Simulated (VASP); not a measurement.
VASP runs on AlN (wurtzite) share one base input (PBE GGA, plane waves, VASP's PBE PAW potentials (set 64)) and change the settings named in each case.

**KPOINTS**
```
Regular mesh
0
G
  9 9 5
```

### POSCAR
```
AlN
1.0
  1.5550000000  -2.6933390000   0.0000000000
  1.5550000000   2.6933390000   0.0000000000
  0.0000000000   0.0000000000   4.9800000000
Al N
2 2
Direct
  0.6666670000   0.3333330000   0.5000000000
  0.3333330000   0.6666670000   0.0000000000
  0.6666670000   0.3333330000   0.8820000000
  0.3333330000   0.6666670000   0.3820000000
```

INCAR:
```
ALGO=Normal
EDIFF=1E-6
ENCUT=520
GGA=PE
ISIF=2
ISMEAR=0
LASPH=.TRUE.
LCHARG=.FALSE.
LREAL=.FALSE.
LWAVE=.FALSE.
NELM=100
PREC=Accurate
SIGMA=0.05
SYSTEM=AlN
```

POTCAR, in this order: Al N (PBE.64 set). Program: vasp_std.

| change | pressure (GPa) | electronic steps |
|---|---|---|
| base run | 3.88 | 13 |
| EDIFF = 1E-2 | 8.67 | 8 |
| EDIFF = 1E-3 | 3.49 | 10 |
| EDIFF = 1E-4 | 3.73 | 11 |
| EDIFF = 1E-5 | 3.80 | 12 |
| EDIFF = 1E-8 | 3.86 | 16 |

At EDIFF = 1E-2 the electronic loop stops too early for a usable pressure: 8.67 GPa, against 3.88 GPa in the base run. The excess comes from the unconverged density, not from the crystal.

Left out are runs that ran out of time, are held back, or changed the cell or the kind of run, fixed moments of cells without a moment, rows past the twelfth, gaps on odd meshes, pressures of charged cells and columns that move by less than the noise.

The compound is AlN in the wurtzite structure. The cell was not relaxed at this level.
